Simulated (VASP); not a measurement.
# In2GaP3 (an interface model) in VASP: single point with PBEsol+D3(BJ)

Aim: the single point of In2GaP3 (an interface model) with PBEsol+D3(BJ).

All numbers are computed with VASP 6.6.1; they aren't measurements. Logs are shortened: lines on timing, memory, paths and dates and some standing lists are left out, and cuts for length are marked.

## Step 1: The cell of the first run

The cell holds layers of an interface, 12 atoms: a = 3.846 Å, b = 5.438 Å, c = 12.625 Å, α = 90.00°, β = 90.00°, γ = 90.00°.

## Step 2: Single point, PBEsol+D3(BJ)

Contents of INCAR:

```
SYSTEM = In2GaP3
PREC = Accurate
ENCUT = 520
EDIFF = 1E-6
ISMEAR = -1
SIGMA = 0.05
LREAL = .False.
LASPH = .True.
NELM = 100
ALGO = Normal
ISIF = 2
LWAVE = .False.
LCHARG = .False.
GGA = PS
IVDW = 12
NBANDS = 66
```

Contents of KPOINTS:

```
regular mesh
0
Gamma
  4 3 1
  0 0 0
```

Contents of POSCAR:

```
In2GaP3
1.0
    2.7192440000     -2.7192440000      0.0000000000
    0.0000000000      0.0000000000      5.4384880000
   -8.9268960000     -8.9268960000      0.0000000000
Ga In P
2 4 6
Direct
    0.0039800000      0.9965410000      0.6977410000
    0.5081680000      0.5088580000      0.8490150000
    0.0026030000      0.9801990000      0.9981860000
    0.9836960000      0.0013900000      0.3433490000
    0.4938840000      0.5101280000      0.5185910000
    0.4894580000      0.5003510000      0.1716690000
    0.9919580000      0.2561910000      0.5219730000
    0.0044320000      0.2433830000      0.8490560000
    0.9969840000      0.2540990000      0.1754920000
    0.5061220000      0.7469360000      0.3436620000
    0.4882890000      0.7494420000      0.6904880000
    0.5073130000      0.7549280000      0.9993120000
```

Potentials or basis: VASP PAW PBE potentials, release 64 (Ga_d, In_d, P).

Started as:

```console
> cat potpaw_PBE.64/Ga_d/POTCAR potpaw_PBE.64/In_d/POTCAR potpaw_PBE.64/P/POTCAR > POTCAR
> mpirun -np 1 vasp_std > vasp.out
```

OUTCAR:

```text
SYSTEM = In2GaP3
   PREC = Accurate
   ENCUT = 520
   EDIFF = 1E-6
   ISMEAR = -1
   LREAL = .False.
   LASPH = .True.
   NELM = 100
   ISIF = 2
   GGA = PS
   IVDW = 12
 IVDW          = 12

 ion  position               nearest neighbor table
   1  0.004  0.997  0.698-  11 2.30   8 2.33  11 2.40   7 2.63
   2  0.508  0.509  0.849-  12 2.32  11 2.39   8 2.39   8 2.42
   3  0.003  0.980  0.998-  12 2.26  12 2.30   8 2.37   9 2.69   6 3.89   6 3.94
   4  0.984  0.001  0.343-  10 2.30  10 2.44   9 2.53   7 2.65   5 3.95   6 3.96   6 3.97   6 3.98
                             5 3.99   6 3.99   5 4.01
   5  0.494  0.510  0.519-   7 2.36   7 2.37  11 2.53  10 2.56   4 3.95   4 3.99   4 4.01
   6  0.489  0.500  0.172-   9 2.32   9 2.37  10 2.55  12 2.58   3 3.89   3 3.94   4 3.96   4 3.97
                             4 3.98   4 3.99
   7  0.992  0.256  0.522-   5 2.36   5 2.37   1 2.63   4 2.65
   8  0.004  0.243  0.849-   1 2.33   3 2.37   2 2.39   2 2.42
   9  0.997  0.254  0.175-   6 2.32   6 2.37   4 2.53   3 2.69
  10  0.506  0.747  0.344-   4 2.30   4 2.44   6 2.55   5 2.56
  11  0.488  0.749  0.690-   1 2.30   2 2.39   1 2.40   5 2.53
  12  0.507  0.755  0.999-   3 2.26   3 2.30   2 2.32   6 2.58

  LATTYP: Found a simple orthorhombic cell.
 ALAT       =     3.8455917442
 B/A-ratio  =     1.4142135624
 C/A-ratio  =     3.2828595007

  Lattice vectors:

 A1 = (   2.7192440000,  -2.7192440000,   0.0000000000)
 A2 = (   0.0000000000,   0.0000000000,   5.4384880000)
 A3 = (  -8.9268960000,  -8.9268960000,   0.0000000000)

Analysis of symmetry for initial positions (statically):
=====================================================================
 Subroutine PRICEL returns:
 Original cell was already a primitive cell.

 Routine SETGRP: Setting up the symmetry group for a
 simple orthorhombic supercell.

 Subroutine GETGRP returns: Found  1 space group operations
 (whereof  1 operations were pure point group operations)
 out of a pool of  8 trial point group operations.

The static configuration has the point symmetry C_1 .

Analysis of symmetry for dynamics (positions and initial velocities):
=====================================================================
 Subroutine PRICEL returns:
 Original cell was already a primitive cell.

 Routine SETGRP: Setting up the symmetry group for a
 simple orthorhombic supercell.

 Subroutine GETGRP returns: Found  1 space group operations
 (whereof  1 operations were pure point group operations)
 out of a pool of  8 trial point group operations.

The dynamic configuration has the point symmetry C_1 .

 Subroutine INISYM returns: Found  1 space group operations
 (whereof  1 operations are pure point group operations),
 and found     1 'primitive' translations

----------------------------------------------------------------------------------------

                                     Primitive cell

  volume of cell :     264.0322

  direct lattice vectors                    reciprocal lattice vectors
     2.719244000 -2.719244000  0.000000000     0.183874636 -0.183874636  0.000000000
     0.000000000  0.000000000  5.438488000     0.000000000  0.000000000  0.183874636
    -8.926896000 -8.926896000  0.000000000    -0.056010510 -0.056010510  0.000000000

  length of vectors
     3.845591744  5.438488000 12.624537393     0.260038004  0.183874636  0.079210823

  position of ions in fractional coordinates (direct lattice)
     0.003980000  0.996541000  0.697741000
     0.508168000  0.508858000  0.849015000
     0.002603000  0.980199000  0.998186000
     0.983696000  0.001390000  0.343349000
     0.493884000  0.510128000  0.518591000
     0.489458000  0.500351000  0.171669000
     0.991958000  0.256191000  0.521973000
     0.004432000  0.243383000  0.849056000
     0.996984000  0.254099000  0.175492000
     0.506122000  0.746936000  0.343662000
     0.488289000  0.749442000  0.690488000
     0.507313000  0.754928000  0.999312000

  ion indices of the primitive-cell ions
   primitive index   ion index
                 1           1
                 2           2
                 3           3
                 4           4
                 5           5
                 6           6
                 7           7
                 8           8
                 9           9
                10          10
                11          11
                12          12

----------------------------------------------------------------------------------------

 KPOINTS: regular mesh

Automatic generation of k-mesh.
 Grid dimensions read from file:
 generate k-points for:    4    3    1

 Generating k-lattice:

  Cartesian coordinates                     Fractional coordinates (reciprocal lattice)
     0.045968659 -0.045968659  0.000000000     0.250000000  0.000000000  0.000000000
     0.000000000  0.000000000  0.061291545     0.000000000  0.333333333  0.000000000
    -0.056010510 -0.056010510  0.000000000     0.000000000  0.000000000  1.000000000

  Length of vectors
     0.065009501  0.061291545  0.079210823

  Shift w.r.t. Gamma in fractional coordinates (k-lattice)
     0.000000000  0.000000000  0.000000000

 Subroutine IBZKPT returns following result:
 ===========================================

 Found      7 irreducible k-points:

 Following reciprocal coordinates:
            Coordinates               Weight
  0.000000  0.000000  0.000000      1.000000
  0.250000  0.000000  0.000000      2.000000
  0.500000  0.000000  0.000000      1.000000
  0.000000  0.333333  0.000000      2.000000
  0.250000  0.333333  0.000000      2.000000
  0.250000 -0.333333  0.000000      2.000000
  0.500000  0.333333  0.000000      2.000000
   k-points           NKPTS =      7   k-points in BZ     NKDIM =      7   number of bands    NBANDS=     66
   number of dos      NEDOS =    301   number of ions     NIONS =     12
   total plane-waves  NPLWV = 115200
   dimension x,y,z NGX =    30 NGY =   40 NGZ =   96
   dimension x,y,z NGXF=    60 NGYF=   80 NGZF=  192
   ions per type =               2   4   6
   NGX,Y,Z   is equivalent  to a cutoff of  12.97, 12.23, 12.64 a.u.
   NGXF,Y,Z  is equivalent  to a cutoff of  25.94, 24.45, 25.28 a.u.
 SYSTEM =  In2GaP3
   PREC   = accura    normal or accurate (medium, high low for compatibility)
   ISTART =      0    job   : 0-new  1-cont  2-samecut
   ICHARG =      2    charge: 1-file 2-atom 10-const
   ISPIN  =      1    spin polarized calculation?
   LNONCOLLINEAR =      F non collinear calculations
   LSORBIT =      F    spin-orbit coupling
   LASPH  =      T    aspherical Exc in radial PAW
   ENCUT  =  520.0 eV  38.22 Ry    6.18 a.u.   7.15 10.11 23.47*2*pi/ulx,y,z
   NELM   =    100;   NELMIN=  2; NELMDL= -5     # of ELM steps
   EDIFF  = 0.1E-05   stopping-criterion for ELM
   LREAL  =      F    real-space projection
   EDIFFG = 0.1E-04   stopping-criterion for IOM
   NSW    =      0    number of steps for IOM
   IBRION =     -1    ionic relax: 0-MD 1-quasi-New 2-CG
   NFREE  =      0    steps in history (QN), initial steepest desc. (CG)
   ISIF   =      2    stress and relaxation
   ISYM   =      2    0-nonsym 1-usesym 2-fastsym
   POTIM  = 0.5000    time-step for ionic-motion
   TEBEG  =    0.0;   TEEND  =   0.0 temperature during run
   PSTRESS=    0.0 pullay stress
   NELECT =     108.0000    total number of electrons
   NUPDOWN=      -1.0000    fix difference up-down
   EMIN   =  10.00;   EMAX   =-10.00  energy-range for DOS
   EFERMI =   0.00;   METHOD = LEGACY
   ISMEAR =    -1;   SIGMA  =   0.05  broadening in eV -4-tet -1-fermi 0-gaus
   EFERMI_NEDOS =   21; number of points for ismear=-14 and -15
   IALGO  =     38    algorithm
   IMIX   =      4    mixing-type and parameters
     AMIX     =   0.40;   BMIX     =  1.00
     AMIX_MAG =   1.60;   BMIX_MAG =  1.00
  volume/ion in A,a.u.               =      22.00       148.48
  Fermi-wavevector in a.u.,A,eV,Ry     =   1.215245  2.296480 20.093358  1.476820
  Thomas-Fermi vector in A             =   2.350638
   LORBIT       =      0    0 simple, 1 ext, 2 COOP (PROOUT), +10 PAW based schemes
   GGA     = PS    functional components
   LHFCALC =     F    Hartree Fock is set to
   AEXX    =    0.0000 exact exchange contribution
   IVDW    =    12    specifies the selected vdW correction
   LEPSILON=     F    determine dielectric tensor
   LRPA    =     F    only Hartree local field effects (RPA)
 non-spin polarized calculation
  energy-cutoff  :      520.00
  volume of cell :      264.03
 maximum number of plane-waves:      7133
 NGX is ok and might be reduce to    30
   NGX = 15   NGY = 21   NGZ = 47

 number of electron     107.9999977 magnetization

 Free energy of the ion-electron system (eV)
  ---------------------------------------------------
  ext. energy  EPLUGINS =         0.00000000
  ---------------------------------------------------
  free energy    TOTEN  =       -53.72658139 eV

  energy without entropy =      -53.72651456  energy(sigma->0) =      -53.72654797

 E-fermi :   6.2428     XC(G=0):  -9.9306

 val. band max:        5.8437439507   @ k =   0.0000   0.0000   0.0000
 cond. band min:       6.6291443949   @ k =   0.0000   0.0000   0.0000
 fundamental gap:      0.7854004441
 Fermi energy:         6.2427875424

 k-point     1 :       0.0000    0.0000    0.0000
  band No.  band energies     occupation
      1      -9.3474      2.00000
      2      -9.0798      2.00000
      3      -9.0692      2.00000
      4      -9.0352      2.00000
      5      -8.9992      2.00000
      6      -8.9828      2.00000
[... 58 lines left out ...]
     65      10.1488      0.00000
     66      10.3398      0.00000

 k-point     2 :       0.2500    0.0000    0.0000
  band No.  band energies     occupation
      1      -9.3398      2.00000
      2      -9.1375      2.00000
      3      -9.0475      2.00000
      4      -9.0233      2.00000
      5      -8.9972      2.00000
      6      -8.9790      2.00000
[... 403 lines left out ...]
     65      10.3547      0.00000
     66      10.3879      0.00000

------------------------ aborting loop because EDIFF is reached ----------------------------------------

 Edisp (eV)   -3.75237

 E8    (eV) :    -2.4894

  FORCE on cell =-STRESS in cart. coord.  units (eV):
  Direction    XX          YY          ZZ          XY          YZ          ZX
  --------------------------------------------------------------------------------------
  -------------------------------------------------------------------------------------
  Total      10.41553    10.01935     9.65034   -14.11711    -0.40088     2.29657
  in kB      63.20264    60.79856    58.55935   -85.66422    -2.43260    13.93584
  external pressure =       60.85 kB  Pullay stress =        0.00 kB

 VOLUME and BASIS-vectors are now :
 -----------------------------------------------------------------------------
  energy-cutoff  :      520.00
  volume of cell :      264.03
      direct lattice vectors                 reciprocal lattice vectors
     2.719244000 -2.719244000  0.000000000     0.183874636 -0.183874636  0.000000000
     0.000000000  0.000000000  5.438488000     0.000000000  0.000000000  0.183874636
    -8.926896000 -8.926896000  0.000000000    -0.056010510 -0.056010510  0.000000000

 POSITION                                       TOTAL-FORCE (eV/Angst)
 -----------------------------------------------------------------------------------
     -6.21784     -6.23948      5.41968         0.284549      1.087397      0.478731
     -6.19724     -8.96090      2.76742         0.286382      0.491202     -0.679058
     -8.90362     -8.91778      5.33080        -0.851268     -1.386081      2.330450
     -0.39013     -5.73995      0.00756         0.510880     -1.309437      1.728702
     -3.28642     -5.97240      2.77433         0.021288      0.174837      1.022247
     -0.20152     -2.86343      2.72115         0.372811     -0.331746      1.561418
     -1.96222     -7.35697      1.39329        -0.248027     -0.468365     -2.252650
     -7.56738     -7.59149      1.32364         0.981472      0.882564      1.852815
      1.14444     -4.27764      1.38191         0.096290      0.715818     -2.016554
     -1.69157     -4.44410      4.06220        -0.956173      0.893224     -1.385774
     -4.83614     -7.49169      4.07583         0.180816     -0.698641      0.280406
     -7.54125    -10.30026      4.10567        -0.679021     -0.050771     -2.920734
 -----------------------------------------------------------------------------------
    total drift:                               -0.001024     -0.000771      0.000596

  FREE ENERGIE OF THE ION-ELECTRON SYSTEM (eV)
  ---------------------------------------------------
  free  energy   TOTEN  =       -57.4789515028 eV

  energy  without entropy=      -57.4788846715  energy(sigma->0) =      -57.47891809
```

It used 350 s of CPU time on 1 thread of AMD EPYC 7R13 Processor (Zen 3) (shared host).

Results:

- Free energy: -57.4790 eV
- Pressure: 6.1 GPa
- Largest force: 2.999 eV/Å
- Band gap on the k mesh: 0.79 eV, direct
- Dispersion energy per atom: -0.313 eV

Forces on the atoms (eV/Å):
```
Ga   0.285  1.087  0.479
Ga   0.286  0.491 -0.679
In  -0.851 -1.386  2.330
In   0.511 -1.309  1.729
In   0.021  0.175  1.022
In   0.373 -0.332  1.561
P   -0.248 -0.468 -2.253
P    0.981  0.883  1.853
P    0.096  0.716 -2.017
P   -0.956  0.893 -1.386
P    0.181 -0.699  0.280
P   -0.679 -0.051 -2.921
```

Caveat: the k points lie up to 0.50 Å⁻¹ apart; the PAW data sets were made with another functional, which shifts forces and pressure a little; spin-orbit coupling is left out, which moves the levels of the heavy elements.
